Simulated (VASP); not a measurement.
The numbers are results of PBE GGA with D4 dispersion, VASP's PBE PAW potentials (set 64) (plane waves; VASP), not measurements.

A VASP calculation is set up with these files.

### INCAR
```
SYSTEM = Na2S
PREC = Accurate; ENCUT = 520; LREAL = .FALSE.
LASPH = .TRUE.
EDIFF = 1E-7; NELM = 100; ALGO = Normal
ISMEAR = 0; SIGMA = 0.05
GGA = PE; IVDW = 13
ISIF = 2
LWAVE = .FALSE.; LCHARG = .FALSE.
```

File KPOINTS:
```
Automatic mesh
0
Gamma
6 6 6
0 0 0
```

File POSCAR:
```
Na2S
1
    0.0000000000     3.2961444546     3.2961444546
    3.2961444546     0.0000000000     3.2961444546
    3.2961444546     3.2961444546     0.0000000000
Na S
2 1
Direct
  0.2500000000   0.2500000000   0.2500000000
  0.7500000000   0.7500000000   0.7500000000
  0.0000000000   0.0000000000   1.0000000000
```

POTCAR, in this order: Na_pv S (PBE.64 set). Program: vasp_std.

Output

OUTCAR:
```
 ion  position               nearest neighbor table
   1  0.250  0.250  0.250-
   2  0.750  0.750  0.750-
   3  0.000  0.000  0.000-
  LATTYP: Found a face centered cubic cell.
 ALAT       =     6.5922889092
 Subroutine PRICEL returns:
 Original cell was already a primitive cell.
 Subroutine GETGRP returns: Found 48 space group operations
The static configuration has the point symmetry O_h .
The dynamic configuration has the point symmetry O_h .
 Subroutine INISYM returns: Found 48 space group operations
 Subroutine IBZKPT returns following result:
 Found     16 irreducible k-points:

 Following reciprocal coordinates:
            Coordinates               Weight
  0.000000  0.000000  0.000000      1.000000
  0.166667  0.000000  0.000000      8.000000
  0.333333  0.000000  0.000000      8.000000
  0.500000  0.000000  0.000000      4.000000
  0.166667  0.166667  0.000000      6.000000
  0.333333  0.166667  0.000000     24.000000
  0.500000  0.166667  0.000000     24.000000
 -0.333333  0.166667  0.000000     24.000000
 -0.166667  0.166667  0.000000     12.000000
  0.333333  0.333333  0.000000      6.000000
  0.500000  0.333333  0.000000     24.000000
 -0.333333  0.333333  0.000000     12.000000
  0.500000  0.500000  0.000000      3.000000
  0.500000  0.333333  0.166667     24.000000
 -0.333333  0.333333  0.166667     24.000000
 -0.333333  0.500000  0.166667     12.000000
   k-points           NKPTS =     16   k-points in BZ     NKDIM =     16   number of bands    NBANDS=     14
   number of dos      NEDOS =    301   number of ions     NIONS =      3
   total plane-waves  NPLWV =  46656
   dimension x,y,z NGX =    36 NGY =   36 NGZ =   36
   dimension x,y,z NGXF=    72 NGYF=   72 NGZF=   72
   ions per type =               2   1
   PREC   = accura    normal or accurate (medium, high low for compatibility)
...
```

OSZICAR:
```
       N       E                     dE             d eps       ncg     rms          rms(c)
DAV:   1     0.147021105978E+03    0.14702E+03   -0.10407E+04   448   0.147E+03
DAV:   2     0.118980343571E+01   -0.14583E+03   -0.14206E+03   484   0.375E+02
DAV:   3    -0.105722428353E+02   -0.11762E+02   -0.11693E+02   538   0.103E+02
DAV:   4    -0.108277959161E+02   -0.25555E+00   -0.25532E+00   532   0.157E+01
DAV:   5    -0.108326543121E+02   -0.48584E-02   -0.48583E-02   588   0.223E+00    0.368E+00
DAV:   6    -0.100162033159E+02    0.81645E+00   -0.18280E+00   506   0.665E+00    0.293E+00
DAV:   7    -0.996468269773E+01    0.51521E-01   -0.23420E-01   506   0.242E+00    0.192E+00
DAV:   8    -0.997374977569E+01   -0.90671E-02   -0.18352E-02   466   0.128E+00    0.584E-01
DAV:   9    -0.997371783381E+01    0.31942E-04   -0.67021E-04   580   0.219E-01    0.407E-01
DAV:  10    -0.997553732860E+01   -0.18195E-02   -0.34895E-03   448   0.361E-01    0.118E-01
DAV:  11    -0.997557396049E+01   -0.36632E-04   -0.10891E-04   526   0.995E-02    0.179E-02
DAV:  12    -0.997560201469E+01   -0.28054E-04   -0.50442E-05   448   0.439E-02    0.462E-03
DAV:  13    -0.997560265843E+01   -0.64373E-06   -0.41265E-06   538   0.118E-02    0.483E-03
DAV:  14    -0.997560257101E+01    0.87419E-07   -0.29954E-07   504   0.686E-03
   1 F= -.10201775E+02 E0= -.10201775E+02  d E =-.103472E-11
```

### OUTCAR
```
------------------------ aborting loop because EDIFF is reached ----------------------------------------
  Edisp (eV):   -0.22617
  FORCE on cell =-STRESS in cart. coord.  units (eV):
  Direction    XX          YY          ZZ          XY          YZ          ZX
  --------------------------------------------------------------------------------------
  Total      -0.40728    -0.40728    -0.40728     0.00000     0.00000    -0.00000
  in kB      -9.11087    -9.11087    -9.11087     0.00000     0.00000    -0.00000
  external pressure =       -9.11 kB  Pullay stress =        0.00 kB
  volume of cell :       71.62
      direct lattice vectors                 reciprocal lattice vectors
     0.000000000  3.296144455  3.296144455    -0.151692381  0.151692381  0.151692381
     3.296144455  0.000000000  3.296144455     0.151692381 -0.151692381  0.151692381
     3.296144455  3.296144455  0.000000000     0.151692381  0.151692381 -0.151692381
 POSITION                                       TOTAL-FORCE (eV/Angst)
 -----------------------------------------------------------------------------------
      1.64807      1.64807      1.64807        -0.000000     -0.000000     -0.000000
      4.94422      4.94422      4.94422         0.000000      0.000000      0.000000
      0.00000      0.00000      0.00000         0.000000      0.000000     -0.000000
 -----------------------------------------------------------------------------------
    total drift:                                0.000000      0.000000      0.000000
  FREE ENERGIE OF THE ION-ELECTRON SYSTEM (eV)
  ---------------------------------------------------
  free  energy   TOTEN  =       -10.2017754915 eV

  energy  without entropy=      -10.2017754915  energy(sigma->0) =      -10.20177549
```
(Selected blocks of OUTCAR.)

The compound is Na2S in the antifluorite structure. This cell is one point of a volume scan, at 1.03 of the reference volume.
